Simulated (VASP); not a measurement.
# Mg3GaN (an interface model) in VASP: relaxation of the atoms with PBE+D3(BJ)

Aim: the relaxation of the atoms of Mg3GaN (an interface model) with PBE+D3(BJ).

All numbers are computed with VASP 6.6.1; they aren't measurements. Logs are shortened: lines on timing, memory, paths and dates and some standing lists are left out, and cuts for length are marked.

**1. Starting point**

The cell holds a interface, 5 atoms: a = 3.134 Å, b = 3.134 Å, c = 21.986 Å, α = 90.00°, β = 90.00°, γ = 120.00°.

The cell was built by a generator and needn't be a form met in nature.

**2. Relaxation of the atoms, PBE+D3(BJ)**

Input file INCAR:

```
ALGO     = Fast           # electronic algorithm
DIPOL    = 0.5 0.5 0.533
EDIFF    = 1E-7           # SCF threshold, eV
EDIFFG   = -0.02          # ionic threshold
ENCUT    = 520            # plane-wave cutoff, eV
GGA      = PE             # functional
IBRION   = 2              # ionic algorithm
IDIPOL   = 3            
ISIF     = 2              # what is computed and relaxed
ISMEAR   = 1              # smearing method
IVDW     = 12             # dispersion correction
KPAR     = 2            
LASPH    = True           # aspherical terms in the spheres
LCHARG   = False          # write CHGCAR
LDIPOL   = True         
LREAL    = False          # projectors in reciprocal space
LWAVE    = False          # write WAVECAR
NELM     = 120            # most SCF steps
NSW      = 90             # ionic steps
PREC     = Accurate       # precision mode
SIGMA    = 0.1            # smearing width, eV
```

Input file KPOINTS:

```
k-points
0
Gamma
  12 12 1
```

Input file POSCAR:

```
Mg3GaN
1.0
    3.1343704200      0.0000000000      0.0000000000
   -1.5671852100      2.7144444300      0.0000000000
    0.0000000000      0.0000000000     21.9859595600
Mg Ga N
3 1 1
Selective dynamics
Direct
    0.6666670000      0.3333330000      0.3183850100  F F F
    0.3333330000      0.6666670000      0.4340488200  T T T
    0.6666670000      0.3333330000      0.5497126300  T T T
    0.6666670000      0.3333330000      0.6816149900  T T T
    0.0000000000      1.0000000000      0.6816149900  T T T
```

Potentials or basis: VASP PAW PBE potentials, release 64 (Mg, Ga_d, N).

Started as:

```sh
$ cat potpaw_PBE.64/Mg/POTCAR potpaw_PBE.64/Ga_d/POTCAR potpaw_PBE.64/N/POTCAR > POTCAR
$ mpirun -np 2 vasp_std > vasp.out
```

OUTCAR:

```text
EDIFF = 1E-7
   EDIFFG = -0.02
   ENCUT = 520
   GGA = PE
   IBRION = 2
   ISIF = 2
   ISMEAR = 1
   IVDW = 12
   LASPH = True
   LREAL = False
   NELM = 120
   NSW = 90
   PREC = Accurate
 IVDW          = 12

 ion  position               nearest neighbor table
   1  0.667  0.333  0.318-   2 3.12   2 3.12   2 3.12
   2  0.333  0.667  0.434-   1 3.12   3 3.12   1 3.12   3 3.12   1 3.12   3 3.12
   3  0.667  0.333  0.550-   4 2.90   2 3.12   2 3.12   2 3.12
   4  0.667  0.333  0.682-   5 1.81   5 1.81   5 1.81   3 2.90
   5  0.000  0.000  0.682-   4 1.81   4 1.81   4 1.81

  LATTYP: Found a hexagonal cell.
 ALAT       =     3.1343704200
 C/A-ratio  =     7.0144739179

  Lattice vectors:

 A1 = (   3.1343704200,   0.0000000000,   0.0000000000)
 A2 = (  -1.5671852100,   2.7144444300,   0.0000000000)
 A3 = (   0.0000000000,   0.0000000000,  21.9859595600)

Analysis of symmetry for initial positions (statically):
=====================================================================
 Subroutine PRICEL returns:
 Original cell was already a primitive cell.

 Routine SETGRP: Setting up the symmetry group for a
 hexagonal supercell.

 Subroutine GETGRP returns: Found  6 space group operations
 (whereof  6 operations were pure point group operations)
 out of a pool of 24 trial point group operations.

The static configuration has the point symmetry C_3v.

Analysis of symmetry for dynamics (positions and initial velocities):
=====================================================================
 Subroutine PRICEL returns:
 Original cell was already a primitive cell.

 Routine SETGRP: Setting up the symmetry group for a
 hexagonal supercell.

 Subroutine GETGRP returns: Found  6 space group operations
 (whereof  6 operations were pure point group operations)
 out of a pool of 24 trial point group operations.

The dynamic configuration has the point symmetry C_3v.

Analysis of constrained symmetry for selective dynamics:
=====================================================================
 Subroutine PRICEL returns:
 Original cell was already a primitive cell.

 Routine SETGRP: Setting up the symmetry group for a
 hexagonal supercell.

 Subroutine GETGRP returns: Found  6 space group operations
 (whereof  6 operations were pure point group operations)
 out of a pool of 24 trial point group operations.

The constrained configuration has the point symmetry C_3v.

 Subroutine INISYM returns: Found  6 space group operations
 (whereof  6 operations are pure point group operations),
 and found     1 'primitive' translations

----------------------------------------------------------------------------------------

                                     Primitive cell

  volume of cell :     187.0582

  direct lattice vectors                    reciprocal lattice vectors
     3.134370420  0.000000000  0.000000000     0.319043338  0.184199755  0.000000000
    -1.567185210  2.714444430  0.000000000     0.000000000  0.368399511  0.000000000
     0.000000000  0.000000000 21.985959560     0.000000000  0.000000000  0.045483573

  length of vectors
     3.134370420  3.134370439 21.985959560     0.368399513  0.368399511  0.045483573

  position of ions in fractional coordinates (direct lattice)
     0.666667000  0.333333000  0.318385010
     0.333333000  0.666667000  0.434048820
     0.666667000  0.333333000  0.549712630
     0.666667000  0.333333000  0.681614990
     0.000000000  0.000000000  0.681614990

  ion indices of the primitive-cell ions
   primitive index   ion index
                 1           1
                 2           2
                 3           3
                 4           4
                 5           5

----------------------------------------------------------------------------------------

 KPOINTS: k-points

Automatic generation of k-mesh.
 Grid dimensions read from file:
 generate k-points for:   12   12    1
[... 42 lines left out ...]
   total plane-waves  NPLWV =  96768
   dimension x,y,z NGX =    24 NGY =   24 NGZ =  168
   dimension x,y,z NGXF=    48 NGYF=   48 NGZF=  336
   ions per type =               3   1   1
   NGX,Y,Z   is equivalent  to a cutoff of  12.73, 12.73, 12.70 a.u.
   NGXF,Y,Z  is equivalent  to a cutoff of  25.46, 25.46, 25.41 a.u.
 SYSTEM =  unknown system
   PREC   = accura    normal or accurate (medium, high low for compatibility)
   ISTART =      0    job   : 0-new  1-cont  2-samecut
   ICHARG =      2    charge: 1-file 2-atom 10-const
   ISPIN  =      1    spin polarized calculation?
   LNONCOLLINEAR =      F non collinear calculations
   LSORBIT =      F    spin-orbit coupling
   LASPH  =      T    aspherical Exc in radial PAW
   ENCUT  =  520.0 eV  38.22 Ry    6.18 a.u.   5.83  5.83 40.88*2*pi/ulx,y,z
   NELM   =    120;   NELMIN=  2; NELMDL= -5     # of ELM steps
   EDIFF  = 0.1E-06   stopping-criterion for ELM
   LREAL  =      F    real-space projection
   EDIFFG = -.2E-01   stopping-criterion for IOM
   NSW    =     90    number of steps for IOM
   IBRION =      2    ionic relax: 0-MD 1-quasi-New 2-CG
   NFREE  =      1    steps in history (QN), initial steepest desc. (CG)
   ISIF   =      2    stress and relaxation
   ISYM   =      2    0-nonsym 1-usesym 2-fastsym
   POTIM  = 0.5000    time-step for ionic-motion
   TEBEG  =    0.0;   TEEND  =   0.0 temperature during run
   PSTRESS=    0.0 pullay stress
   NELECT =      24.0000    total number of electrons
   NUPDOWN=      -1.0000    fix difference up-down
   EMIN   =  10.00;   EMAX   =-10.00  energy-range for DOS
   EFERMI =   0.00;   METHOD = LEGACY
   ISMEAR =     1;   SIGMA  =   0.10  broadening in eV -4-tet -1-fermi 0-gaus
   EFERMI_NEDOS =   21; number of points for ismear=-14 and -15
   IALGO  =     68    algorithm
   IMIX   =      4    mixing-type and parameters
     AMIX     =   0.40;   BMIX     =  1.00
     AMIX_MAG =   1.60;   BMIX_MAG =  1.00
  volume/ion in A,a.u.               =      37.41       252.47
  Fermi-wavevector in a.u.,A,eV,Ry     =   0.825695  1.560337  9.276075  0.681772
  Thomas-Fermi vector in A             =   1.937598
   LORBIT       =      0    0 simple, 1 ext, 2 COOP (PROOUT), +10 PAW based schemes
   GGA     = PE    functional components
   LHFCALC =     F    Hartree Fock is set to
   AEXX    =    0.0000 exact exchange contribution
   IVDW    =    12    specifies the selected vdW correction
   LEPSILON=     F    determine dielectric tensor
   LRPA    =     F    only Hartree local field effects (RPA)
 conjugate gradient relaxation of ions
 non-spin polarized calculation
 RMM-DIIS sequential band-by-band and
 Methfessel and Paxton  Order N= 1 SIGMA  =   0.10
  energy-cutoff  :      520.00
  volume of cell :      187.06
 maximum number of plane-waves:      5068
 NGX is ok and might be reduce to    24
   NGX = 11   NGY = 11   NGZ = 81

--------------------------------------- Ionic step        1  -------------------------------------------

 number of electron      24.0000004 magnetization

 Free energy of the ion-electron system (eV)
  ---------------------------------------------------
  ext. energy  EPLUGINS =         0.00000000
  ---------------------------------------------------
  free energy    TOTEN  =       -15.07327140 eV

  energy without entropy =      -15.07328951  energy(sigma->0) =      -15.07327743

------------------------ aborting loop because EDIFF is reached ----------------------------------------

 Edisp (eV)   -1.05006

 E8    (eV) :    -0.4640
[... 114 lines left out ...]
  FREE ENERGIE OF THE ION-ELECTRON SYSTEM (eV)
  ---------------------------------------------------
  free  energy   TOTEN  =       -16.1886901083 eV

  energy  without entropy=      -16.1880700870  energy(sigma->0) =      -16.18848343

 E-fermi :   0.0304     XC(G=0):  -5.2868

 val. band max:        0.0128118093   @ k =   0.3333   0.3333   0.0000
 cond. band min:       0.0549048640   @ k =   0.5000   0.0000   0.0000
 fundamental gap:      0.0420930547
 Fermi energy:         0.0304240708

 k-point     1 :       0.0000    0.0000    0.0000
  band No.  band energies     occupation
      1     -17.5965      2.00000
      2     -15.3064      2.00000
      3     -15.3064      2.00000
      4     -14.9591      2.00000
      5     -14.9591      2.00000
      6     -14.3465      2.00000
[... 338 lines left out ...]
      3     -15.0919      2.00000
      4     -15.0284      2.00000
      5     -14.9278      2.00000
      6     -12.7216      2.00000
[... 8 lines left out ...]
     15       1.8886     -0.00000
     16       2.7784      0.00000

 vacuum level on the upper side and lower side of the slab       (xc-potential included)        -0.514         0.047

[... ionic steps 4 to 17 ...]

--------------------------------------- Ionic step       18  -------------------------------------------

 number of electron      24.0000008 magnetization

------------------------ aborting loop because EDIFF is reached ----------------------------------------
[... 75 lines left out ...]
  FREE ENERGIE OF THE ION-ELECTRON SYSTEM (eV)
  ---------------------------------------------------
  free  energy   TOTEN  =       -16.2719171586 eV

  energy  without entropy=      -16.2679464343  energy(sigma->0) =      -16.27059358

 dipolmoment           0.000000      0.000000      0.001451 electrons x Angstroem

--------------------------------------- Ionic step       20  -------------------------------------------

 number of electron      24.0000005 magnetization

 dipolmoment           0.000000      0.000000     -0.001928 electrons x Angstroem

 Free energy of the ion-electron system (eV)
  ---------------------------------------------------
  ext. energy  EPLUGINS =         0.00000000
  ---------------------------------------------------
  free energy    TOTEN  =       -15.29918620 eV

  energy without entropy =      -15.29594583  energy(sigma->0) =      -15.29810607

 E-fermi :  -0.1007     XC(G=0):  -5.3714

 val. band max:       -0.1145390588   @ k =   0.1667   0.0833   0.0000
 cond. band min:      -0.0757518172   @ k =   0.3333   0.2500   0.0000
 fundamental gap:      0.0387872416
 Fermi energy:        -0.1007464624

 k-point     1 :       0.0000    0.0000    0.0000
  band No.  band energies     occupation
      1     -17.4109      2.00000
      2     -15.1261      2.00000
      3     -15.1261      2.00000
      4     -14.7793      2.00000
      5     -14.7793      2.00000
      6     -14.1622      2.00000
[... 340 lines left out ...]
      5     -14.7476      2.00000
      6     -12.5380      2.00000
[... 8 lines left out ...]
     15       1.7595     -0.00000
     16       2.6433      0.00000

------------------------ aborting loop because EDIFF is reached ----------------------------------------

 vacuum level on the upper side and lower side of the slab       (xc-potential included)        -0.219        -0.270

 Edisp (eV)   -0.97417

 E8    (eV) :    -0.4290

  FORCE on cell =-STRESS in cart. coord.  units (eV):
  Direction    XX          YY          ZZ          XY          YZ          ZX
  --------------------------------------------------------------------------------------
  -------------------------------------------------------------------------------------
  Total       1.72367     1.72367    -0.02828     0.00000     0.00000     0.00000
  in kB      14.76347    14.76347    -0.24225     0.00000     0.00000     0.00000
  external pressure =        9.76 kB  Pullay stress =        0.00 kB
[... 20 lines left out ...]
  FREE ENERGIE OF THE ION-ELECTRON SYSTEM (eV)
  ---------------------------------------------------
  free  energy   TOTEN  =       -16.2733525423 eV

  energy  without entropy=      -16.2701121705  energy(sigma->0) =      -16.27227242

 reached required accuracy - stopping structural energy minimisation

 vacuum level on the upper side and lower side of the slab         3.460         3.406
```

Run time: 7.2 min. Hardware: 2 MPI ranks of Intel Xeon 6975P-C (Granite Rapids), shared host; peak memory 0.36 GiB.

Results:

- Free energy: -16.2734 eV
- Energy gained by relaxing: 30.0 meV/atom
- Ionic steps: 20
- Band gap on the k mesh: none (metal or under the smearing width)
- Dispersion energy per atom: -0.195 eV

The path:
```csv
step,energy change (eV),largest force (eV/Å),pressure (GPa)
1,0.0000,0.5848,2.05
2,-0.0236,0.4497,2.02
3,-0.0654,0.2319,1.97
4,-0.0303,0.6960,2.10
5,-0.0710,0.3164,1.97
6,-0.0836,0.2161,1.93
7,-0.1002,0.2811,1.82
8,-0.1047,0.2780,1.81
9,-0.1132,0.2651,1.78
10,-0.1108,0.2713,1.68
11,-0.1152,0.2527,1.74
12,-0.1185,0.2410,1.71
13,-0.1272,0.2052,1.64
14,-0.1385,0.1367,1.51
15,-0.1397,0.1815,1.19
16,-0.1422,0.0945,1.33
17,-0.1460,0.0690,1.26
18,-0.1468,0.0664,1.20
19,-0.1486,0.0439,1.13
20,-0.1500,0.0181,0.98
```

Final structure:
```yaml
crystal:
  lattice:
    - [3.13437, 0.00000, 0.00000]
    - [-1.56719, 2.71444, 0.00000]
    - [0.00000, 0.00000, 21.98596]
  atoms:
    - { symbol: Mg, position: [0.66667, 0.33333, 0.31838] }
    - { symbol: Mg, position: [0.33333, 0.66667, 0.43774] }
    - { symbol: Mg, position: [0.66667, 0.33333, 0.55633] }
    - { symbol: Ga, position: [0.66667, 0.33333, 0.71748] }
    - { symbol: N, position: [0.00000, 0.00000, 0.72004] }
```
